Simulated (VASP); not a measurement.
```
CELL_PARAMETERS angstrom
      2.10414    -3.64448     0.00000
      2.10414     3.64448     0.00000
      0.00000     0.00000     7.55703
ATOMIC_POSITIONS crystal
  Mg 0.00000 0.00000 0.00000
  I  0.33333 0.66667 0.22096
  I  0.66667 0.33333 0.77904
```

Method: PBE GGA, VASP's PBE PAW potentials (set 64) (plane waves; VASP). Settings: 500 eV cut-off, 6×6×3 Γ-centred mesh, Gaussian smearing of 0.050 eV, potentials Mg I.

Energy and stress use the plane-wave basis of the starting cell. Without a dispersion term in the relaxation, distances and binding between the weakly bound layers, chains or molecules are unreliable, and so is what depends on them.

Question: The ions, cell shape and volume at an external pressure of 5.0 GPa are relaxed. What does this cell relax into?

Answer: 
```
CELL_PARAMETERS angstrom
      2.00461    -3.47208     0.00000
      2.00461     3.47208     0.00000
      0.00000     0.00000     6.42269
ATOMIC_POSITIONS crystal
  Mg 0.00000 0.00000 0.00000
  I  0.33333 0.66667 0.25981
  I  0.66667 0.33333 0.74019
```
Space group P-3m1 (164), at a tolerance of 0.03 Å.

Question: How do energy and volume change from the first to the last step?

Answer: The energy (σ→0) changes by +89.9 meV/atom and the volume by -22.9 %, in 17 ionic steps.

The compound is MgI2 in the 1T layered structure. This run relaxes it under an external pressure of 5 GPa. Symmetry was kept, so distortions that lower it aren't found.
